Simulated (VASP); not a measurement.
RbCdCl3 in VASP 6.6.1, single-point calculation

INCAR

```
NBANDS = 29
GGA = PE
IBRION = -1
NELM = 100
NSW = 0
ISMEAR = -1
ISIF = 2
LASPH = .TRUE.
LWAVE = .FALSE.
LREAL = .FALSE.
PREC = Accurate
EDIFF = 1E-7
SIGMA = 0.02
LCHARG = .FALSE.
ENCUT = 520
```

KPOINTS

```
KPOINTS created by Atomic Simulation Environment
0
Gamma
6 6 6
0 0 0
```

POSCAR

```
Rb Cd Cl
 1.0000000000000000
     5.2123664483502177   -0.0000000000000000    0.0000000000000000
    -0.0000000000000000    5.2123664483502177    0.0000000000000000
    -0.0000000000000000    0.0000000000000000    5.2123664483502177
 Rb  Cd  Cl
   1   1   3
Cartesian
  0.0000000000000000  0.0000000000000000  0.0000000000000000
  2.6061832241751088  2.6061832241751088  2.6061832241751088
  2.6061832241751088  2.6061832241751088  0.0000000000000000
  2.6061832241751088 -0.0000000000000000  2.6061832241751088
 -0.6619705389404776  0.1851953799098832  0.1323941077880955
```

The recommended PBE PAW datasets give the neutral cell 42 valence electrons.

Command

```
mpirun -np 1 vasp_std
```

OSZICAR

```
N       E                     dE             d eps       ncg     rms          rms(c)
DAV:   1     0.704881822308E+03    0.70488E+03   -0.21061E+04  6608   0.130E+03
DAV:   2     0.368526730801E+03   -0.33636E+03   -0.32538E+03  8222   0.328E+02
DAV:   3     0.336463036362E+03   -0.32064E+02   -0.31600E+02  7659   0.939E+01
DAV:   4     0.335640607589E+03   -0.82243E+00   -0.81973E+00  8184   0.162E+01
DAV:   5     0.335620454689E+03   -0.20153E-01   -0.20148E-01  8364   0.225E+00    0.151E+03
DAV:   6     0.341318518372E+03    0.56981E+01   -0.12755E+02  7917   0.439E+01    0.655E+02
DAV:   7     0.336683638829E+03   -0.46349E+01   -0.11856E+02  8315   0.249E+01    0.276E+02
DAV:   8     0.342912404415E+03    0.62288E+01   -0.65165E+01  8841   0.260E+01    0.367E+01
DAV:   9     0.342884924500E+03   -0.27480E-01   -0.19612E+00  6973   0.660E+00    0.290E+01
DAV:  10     0.342677835381E+03   -0.20709E+00   -0.19334E+00  8261   0.630E+00    0.510E+01
DAV:  11     0.342889579205E+03    0.21174E+00   -0.10723E+00  7469   0.351E+00    0.102E+01
DAV:  12     0.342904146754E+03    0.14568E-01   -0.11800E-01  7016   0.156E+00    0.163E+00
DAV:  13     0.342906666078E+03    0.25193E-02   -0.13262E-02  8209   0.669E-01    0.149E+00
DAV:  14     0.342908162116E+03    0.14960E-02   -0.58164E-03  8600   0.360E-01    0.343E-01
   1 F= 0.34290816E+03 E0= 0.34291587E+03  d E =-.154169E-01
```

Standard output (part)

```
POSCAR found type information on POSCAR RbCdCl
 POSCAR found :  3 types and       5 ions
 LDA part: xc-table for (Slater+PW92), standard interpolation
|     The distance between some ions is very small. Please check the          |
|     nearest-neighbor list in the OUTCAR file.                               |
|     I HOPE YOU KNOW WHAT YOU ARE DOING!                                     |
 POSCAR, INCAR and KPOINTS ok, starting setup
 WAVECAR not read
 entering main loop
 hard stop encountered!  aborting job ...
|     The electronic self-consistency was not achieved in the given           |
|     number of steps (NELM). The forces and other quantities evaluated       |
|     might not be reliable so examine the results carefully. If you find     |
|     spurious results, we suggest increasing NELM, if you were close to      |
|     convergence or switching to a different ALGO or adjusting the           |
|     density mixing parameters otherwise.                                    |
 soft stop encountered!  aborting job ...
 deleting file STOPCAR
```

It was cut off at its time limit.

**Question.** What is wrong with this input?

**Answer.** Overlapping atoms. It was cut off at its time limit.

Cost: the VASP run behind this (5 atoms in its input) was stopped at its time limit after 5.3 min of wall time on one MPI rank of Intel Xeon Platinum 8488C. The host was shared with other jobs, which can slow a run.
